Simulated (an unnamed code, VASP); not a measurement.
# AlGa3N4 (alloy, x = 0.75, one random ordering in a cell of 16 atoms (invented)): VASP beside the unnamed code

Aim: how closely do two programs agree when they are given the same cell, functional and k mesh? The cell is generated by rule, not measured, and may not be a known phase. The cell is taken from a series of runs on this material, whose earlier steps may have relaxed, scaled, displaced or heated it; both programs get it as it stands.

Main program and level: unnamed code; plane waves, with VASP 6.6.1 beside it; r2SCAN.

### Step 1. Starting point

Symmetry: Amm2, No. 38, orthorhombic system. Conventional cell: a = 3.161 Å, b = 6.322 Å, c = 8.940 Å, α = 90.00°, β = 90.00°, γ = 90.00°. Ga has 4 N at 1.94 Å nearest. Nearest to Al lie 4 N at 1.94 Å. Nearest to N lie 2 Al at 1.94 Å and 2 Ga at 1.94 Å. Nearest to N lie 4 Ga at 1.94 Å. N has 3 Ga at 1.94 Å and 1 Al at 1.94 Å nearest. Farther neighbours and most contacts between anions are not listed.

As a file:

```cif
data_structure
_symmetry_space_group_name_H-M 'Amm2'
_symmetry_Int_Tables_number 38
_cell_length_a 3.1608
_cell_length_b 6.3215
_cell_length_c 8.9400
_cell_angle_alpha 90.000
_cell_angle_beta 90.000
_cell_angle_gamma 90.000
_cell_volume 178.63
loop_
_atom_site_label
_atom_site_type_symbol
_atom_site_symmetry_multiplicity
_atom_site_Wyckoff_symbol
_atom_site_fract_x
_atom_site_fract_y
_atom_site_fract_z
_atom_site_occupancy
Ga1 Ga 4 e 0.50000 0.75000 0.75000 1
Ga2 Ga 2 a 0.00000 0.50000 0.00000 1
Al1 Al 2 a 0.00000 0.00000 0.00000 1
N1 N 2 b 0.50000 0.50000 0.37500 1
N2 N 2 b 0.50000 0.50000 0.87500 1
N3 N 4 d 0.00000 0.25000 0.12500 1
```

### Step 2. VASP: relaxation of cell and atoms, r2SCAN

The relaxed volume is the usual yardstick between codes: in a stiff, nearly cubic crystal its relative difference is about their pressure difference at one cell divided by the bulk modulus.

Lines of VASP's logs that name or quote its potential files are left out.

File INCAR:

```
SYSTEM = AlGa3N4
PREC = Accurate
ENCUT = 660
EDIFF = 1E-07
NELM = 120
ISMEAR = 0
SIGMA = 0.1
LREAL = .FALSE.
ALGO = Normal
METAGGA = R2SCAN
LASPH = .TRUE.
NBANDS = 39
LORBIT = 11
LWAVE = .FALSE.
LCHARG = .FALSE.
ISIF = 3
IBRION = 2
NSW = 80
EDIFFG = -0.005
GGA_COMPAT = .FALSE.
NELMIN = 4
EFERMI = MIDGAP
LMIXTAU = .TRUE.
KPAR = 2
```

File POSCAR:

```
AlGa3N4
1.0
    3.1607670000      0.0000000000      0.0000000000
    0.0000000000      3.1607670000      4.4700000000
    0.0000000000     -3.1607670000      4.4700000000
Ga Al N
3 1 4
Direct
    0.9999998418      0.4999999209      0.0000000791
    0.9999998418      0.0000000791      0.4999999209
    0.4999998418      0.5000000000      0.5000000000
    0.4999998418      0.0000000000      0.0000000000
    0.9999998418      0.8750000000      0.8750000000
    0.9999998418      0.3750000000      0.3750000000
    0.4999998418      0.3750000791      0.8749999209
    0.4999998418      0.8749999209      0.3750000791
```

File KPOINTS:

```
Automatic mesh
0
Gamma
6 4 4
0 0 0
```

Potentials, in the order of the species: Ga_d, Al and N (PBE family, release 64).

Command:

```sh
> mpirun -np 2 vasp_std
```

Numbers of over 12 decimals in the logs are rounded to 6 here.

Log:

```text
[banner, memory and clock lines left out]
running    2 mpi-ranks, on    1 nodes
 distrk:  each k-point on    1 cores,    2 groups
 distr:  one band on    1 cores,    1 groups

 POSCAR found type information on POSCAR GaAlN
 POSCAR found :  3 types and       8 ions
|                                                                             |
|               ----> ADVICE to this user running VASP <----                  |
|                                                                             |
|     You enforced a specific xc type in the INCAR file but a different       |
|     [... a line on the potential file left out ...]
|     I HOPE YOU KNOW WHAT YOU ARE DOING!                                     |
|                                                                             |

 LDA part: xc-table for (None), standard interpolation
 POSCAR, INCAR and KPOINTS ok, starting setup
 FFT: planning ... GRIDC
 FFT: planning ... GRID_SOFT
 FFT: planning ... GRID
 WAVECAR not read
 entering main loop
       N       E                     dE             d eps       ncg     rms          rms(c)
DAV:   1     0.678227793834E+03    0.67823E+03   -0.34182E+04  2426   0.323E+03
DAV:   2     0.330661613474E+02   -0.64516E+03   -0.60958E+03  2264   0.783E+02
DAV:   3    -0.944888852601E+02   -0.12756E+03   -0.12390E+03  2505   0.232E+02
DAV:   4    -0.103617228136E+03   -0.91283E+01   -0.90495E+01  2920   0.654E+01
DAV:   5    -0.103906546201E+03   -0.28932E+00   -0.28886E+00  2712   0.112E+01    0.152E+01
DAV:   6    -0.866228971314E+02    0.17284E+02   -0.23456E+01  3572   0.609E+01    0.526E+00
DAV:   7    -0.835678452847E+02    0.30551E+01   -0.43091E+00  2405   0.140E+01    0.352E+00
DAV:   8    -0.889463735712E+02   -0.53785E+01   -0.41426E+00  3153   0.205E+01    0.314E+00
DAV:   9    -0.870119686451E+02    0.19344E+01   -0.13389E+00  2660   0.964E+00    0.103E+00
DAV:  10    -0.846977496822E+02    0.23142E+01   -0.71854E-01  2498   0.808E+00    0.175E-01
DAV:  11    -0.847295524268E+02   -0.31803E-01   -0.19112E-01  2499   0.396E+00    0.429E-01
DAV:  12    -0.847610836170E+02   -0.31531E-01   -0.13762E-02  2794   0.115E+00    0.406E-01
DAV:  13    -0.847614765773E+02   -0.39296E-03   -0.13445E-03  2864   0.732E-01    0.303E-01
DAV:  14    -0.847628638657E+02   -0.13873E-02   -0.54726E-03  3387   0.141E+00    0.191E-01
[...]
DAV:  19    -0.847664578579E+02   -0.14887E-03   -0.10937E-04  2356   0.865E-02    0.113E-02
DAV:  20    -0.847665019790E+02   -0.44121E-04   -0.15201E-05  2896   0.806E-02    0.544E-03
DAV:  21    -0.847665024720E+02   -0.49305E-06   -0.49603E-06  2784   0.181E-02    0.637E-03
DAV:  22    -0.847665046027E+02   -0.21307E-05   -0.20136E-06  3235   0.368E-02    0.105E-03
DAV:  23    -0.847665067982E+02   -0.21956E-05   -0.12414E-06  2524   0.240E-02    0.818E-03
DAV:  24    -0.847665075864E+02   -0.78819E-06   -0.39508E-07  2064   0.163E-02    0.393E-03
DAV:  25    -0.847665078100E+02   -0.22354E-06   -0.24348E-07  1627   0.416E-03    0.188E-03
DAV:  26    -0.847665077920E+02    0.17945E-07   -0.38993E-08  1183   0.224E-03
   1 F= -.84766508E+02 E0= -.84766508E+02  d E =-.847665E+02
[...]
2 F= -.84843405E+02 E0= -.84843405E+02  d E =-.768977E-01
[...]
3 F= -.84847251E+02 E0= -.84847251E+02  d E =-.807433E-01
[...]
4 F= -.84847485E+02 E0= -.84847485E+02  d E =-.233876E-03
[...]
5 F= -.84847910E+02 E0= -.84847910E+02  d E =-.659000E-03
[...]
6 F= -.84847910E+02 E0= -.84847910E+02  d E =-.658546E-03
 curvature:  -0.26 expect dE=-0.995E-05 dE for cont linesearch -0.109E-06
 ZBRENT: accuracy reached
 trial: gam= 0.00076 g(F)=  0.270E-04 g(S)=  0.105E-04 ort = 0.316E-04 (trialstep = 0.876E+00)
 search vector abs. value=  0.376E-04
 bond charge predicted
       N       E                     dE             d eps       ncg     rms          rms(c)
DAV:   1    -0.848479198573E+02   -0.10261E-04   -0.41359E-03  2693   0.436E-01    0.317E-02
DAV:   2    -0.848479284622E+02   -0.86049E-05   -0.22873E-04  3019   0.179E-01    0.168E-02
DAV:   3    -0.848479248908E+02    0.35714E-05   -0.23207E-05  3421   0.479E-02    0.600E-03
DAV:   4    -0.848479246446E+02    0.24619E-06   -0.53252E-06  3016   0.256E-02    0.131E-03
DAV:   5    -0.848479252704E+02   -0.62584E-06   -0.19862E-06  2324   0.116E-02    0.925E-04
DAV:   6    -0.848479257976E+02   -0.52717E-06   -0.24440E-07  2024   0.704E-03    0.598E-04
DAV:   7    -0.848479259993E+02   -0.20172E-06   -0.59908E-08  1435   0.222E-03    0.205E-04
DAV:   8    -0.848479261247E+02   -0.12543E-06   -0.28204E-08  1232   0.182E-03    0.918E-05
DAV:   9    -0.848479261015E+02    0.23269E-07   -0.73841E-09  1155   0.105E-03
   7 F= -.84847926E+02 E0= -.84847926E+02  d E =-.164212E-04
 trial-energy change:   -0.000016  1 .order   -0.000015   -0.000033    0.000002
 step:   0.8286(harm=  0.8202)  dis= 0.00059  next Energy=   -84.847926 (dE=-0.165E-04)
 reached required accuracy - stopping structural energy minimisation
```

Hardware: 2 MPI ranks of Intel Xeon Platinum 8259CL at 2.50GHz (Skylake/Cascade Lake), shared host.

From OUTCAR (step 2):

```text
ion  position               nearest neighbor table
   1  1.000  0.500  0.000-   6 1.94   7 1.94   7 1.94   5 1.94
   2  1.000  0.000  0.500-   6 1.94   8 1.94   8 1.94   5 1.94
   3  0.500  0.500  0.500-   7 1.94   8 1.94   6 1.94   6 1.94
   4  0.500  0.000  0.000-   5 1.94   5 1.94   8 1.94   7 1.94
   5  1.000  0.875  0.875-   4 1.94   4 1.94   1 1.94   2 1.94
   6  1.000  0.375  0.375-   1 1.94   2 1.94   3 1.94   3 1.94
   7  0.500  0.375  0.875-   3 1.94   1 1.94   1 1.94   4 1.94
   8  0.500  0.875  0.375-   3 1.94   2 1.94   2 1.94   4 1.94

  LATTYP: Found a base centered orthorhombic cell.
 ALAT       =     6.3215340000
 B/A-ratio  =     1.4142137019
 C/A-ratio  =     0.5000000000

 Subroutine GETGRP returns: Found  4 space group operations
 (whereof  4 operations were pure point group operations)

The static configuration has the point symmetry C_2v.

 Found     28 irreducible k-points:

   k-points           NKPTS =     28   k-points in BZ     NKDIM =     28   number of bands    NBANDS=     39

   dimension x,y,z NGX =    28 NGY =   48 NGZ =   48
   dimension x,y,z NGXF=    56 NGYF=   96 NGZF=   96

   ENCUT  =  660.0 eV  48.51 Ry    6.96 a.u.   6.62 11.47 11.47*2*pi/ulx,y,z

   NELECT =      62.0000    total number of electrons

 k-points in reciprocal lattice and weights: Automatic mesh
   0.00000000  0.00000000  0.00000000       0.010
   0.16666667  0.00000000  0.00000000       0.021
   0.33333333  0.00000000  0.00000000       0.021
   0.50000000  0.00000000  0.00000000       0.010
   0.00000000  0.25000000 -0.00000000       0.042
   0.16666667  0.25000000 -0.00000000       0.083
   0.33333333  0.25000000 -0.00000000       0.083
   0.50000000  0.25000000 -0.00000000       0.042
   0.00000000  0.50000000 -0.00000000       0.021
[...]
0.33333333  0.50000000  0.50000000       0.021
   0.50000000  0.50000000  0.50000000       0.010

 average (electrostatic) potential at core
       1 -67.9585       2 -67.9585       3 -67.9041       4 -75.7249       5 -64.3342
       6 -64.5316       7 -64.4312       8 -64.4312

 E-fermi :   6.5914

 k-point     1 :       0.0000    0.0000    0.0000
  band No.  band energies     occupation
    ...
     27       4.3542      2.00000
     28       4.4389      2.00000
     29       5.2003      2.00000
     30       5.2112      2.00000
     31       5.2605      2.00000
     32       7.9222      0.00000
     33       9.0845      0.00000
     34      10.6925      0.00000
     35      11.2687      0.00000
     36      13.1321      0.00000
    ...

 k-point     2 :       0.1667    0.0000    0.0000
  band No.  band energies     occupation
    ...
     27       3.7112      2.00000
     28       3.9158      2.00000
     29       4.0190      2.00000
     30       4.7731      2.00000
     31       5.1385      2.00000
     32       9.1848      0.00000
     33      10.0009      0.00000
     34      11.8315      0.00000
     35      12.2901      0.00000
     36      13.4602      0.00000
    ...

 k-point     3 :       0.3333    0.0000    0.0000
  band No.  band energies     occupation
    ...
     27       2.9185      2.00000
     28       2.9553      2.00000
     29       3.4857      2.00000
     30       3.5598      2.00000
     31       4.8499      2.00000
     32      10.9612      0.00000
     33      11.5521      0.00000
     34      12.2306      0.00000
     35      12.3386      0.00000
     36      13.6200      0.00000
    ...

  Total        0.0036404      0.0100305     -0.0209698      0.0000000      0.0000000      0.0000000
  in kB        0.0652487      0.1797830     -0.3758530      0.0000000      0.0000000      0.0000000
  external PRESSURE =      -0.0436071 kB  Pullay stress =       0.0000000 kB

  energy-cutoff  :      660.00
  volume of cell :       89.39
      direct lattice vectors                 reciprocal lattice vectors
     3.162468653  0.000000000  0.000000000     0.316208668  0.000000000  0.000000000
     0.000000000  3.162315353  4.469145931     0.000000000  0.158111998  0.111878199
     0.000000000 -3.162315353  4.469145931     0.000000000 -0.158111998  0.111878199

 POSITION                                       TOTAL-FORCE (eV/Angst)
 -----------------------------------------------------------------------------------
      3.16247     -1.57767      6.70353         0.000000     -0.004380      0.001562
      3.16247      1.57767      6.70353         0.000000      0.004380      0.001562
      1.58123      0.00000      4.47247         0.000000      0.000000     -0.002533
      1.58123      0.00000      8.93509         0.000000      0.000000      0.001338
      3.16247      0.00000      7.87200         0.000000      0.000000     -0.000853
      3.16247      0.00000      3.35255         0.000000      0.000000     -0.000353
      1.58123     -1.61658      5.56072         0.000000     -0.001950     -0.000362
      1.58123      1.61658      5.56072         0.000000      0.001950     -0.000362
 -----------------------------------------------------------------------------------
    total drift:                                0.001530     -0.000000      0.029116

  FREE ENERGIE OF THE ION-ELECTRON SYSTEM (eV)
  ---------------------------------------------------
  free  energy   TOTEN  =       -84.8479261015 eV

  energy  without entropy=      -84.8479261015  energy(sigma->0) =      -84.84792610

 reached required accuracy - stopping structural energy minimisation

 total charge
# of ion       s       p       d       tot
------------------------------------------
    1        0.756   0.884  10.191  11.831
    2        0.756   0.884  10.191  11.831
    3        0.759   0.897  10.199  11.855
    4        0.368   0.441   0.000   0.809
    5        1.227   2.583   0.000   3.810
    6        1.229   2.554   0.000   3.783
    7        1.228   2.568   0.000   3.796
    8        1.228   2.568   0.000   3.796
--------------------------------------------------
tot          7.551  13.379  30.581  51.511

[... 3 further parts left out ...]
```

The run keeps the 4 symmetry operations of its start, so it cannot find a distortion of lower symmetry.

(Part 1 of 2 ends here.)

[Lines on the potential files, build, host, timing and source positions are cut from VASP's logs without a mark.]

[Logs are printed without paths, hosts, clocks, repeated set-up lines and the standing remarks that a program may print on its own settings, such as how far it seeks lower states.]

[Hosts, paths, dates, database ids (printed as entryN), source tags and the programs' standing remarks are cut or masked in the printed files.]

[VASP runs that did not converge can be left out without a line of their own.]
